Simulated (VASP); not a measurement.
Here is the system:

```xyz
2
Lattice="4.6974 0.0000 0.0000 -2.3487 4.0681 0.0000 0.0000 0.0000 16.0000" Properties=species:S:1:pos:R:3 pbc="T T T"
Hg     2.3487     1.3560     8.0000
Te     0.0000     2.7121     8.0000
```

These are r2SCAN meta-GGA, VASP's PBE PAW potentials (set 64) (plane waves; VASP) values and carry that method's errors. Numerical set-up: 400 eV cut-off, 6×6×1 Γ-centred mesh, Gaussian smearing of 0.050 eV, potentials Hg Te.

The cell holds a wide vacuum, so values per volume refer to the whole cell.

Question: The ions and cell shape at fixed volume are relaxed. What does this cell relax into?

Answer: 
```xyz
2
Lattice="4.7519 0.0000 0.0000 -2.3760 4.1153 0.0000 0.0000 0.0000 15.6350" Properties=species:S:1:pos:R:3 pbc="T T T"
Hg     2.3760     1.3718     7.8175
Te     0.0000     2.7435     7.8175
```

Question: How much energy does the relaxation gain?

Answer: The energy (σ→0) changes by -4.8 meV/atom, in 3 ionic steps.

The cell is a hypothetical flat honeycomb sheet with vacuum. Its c axis shortens only because the volume is fixed while the sheet widens in its plane, so the change in c is one of vacuum and not a property of HgTe. Symmetry keeps the sheet flat, so buckling was not tested.
